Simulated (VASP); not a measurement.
A periodic (001) film of SnO2 (rutile), modelled as bulk without surfaces, under biaxial in-plane strain, normal axis and ions relaxed with PBEsol. Gaps from PBEsol in VASP (PAW), over mesh and path in the zone of the primitive cell.

Unless said otherwise, spin-orbit coupling is left out, though it shifts the bands of the heavy elements here.

| strain (%) | gap (eV) |
|---|---|
| -1 | 0.981 |
| +0 | 0.891 |
| +1 | 0.800 |

Take the slope on the side of tension and predict the gap at +3 %.

The slope is -0.091 eV per cent, which gives 0.891 + (-0.091)(+3) = 0.62 eV. The run gave 0.66 eV, +0.04 eV from the line.

The compound is SnO2 in the rutile structure.
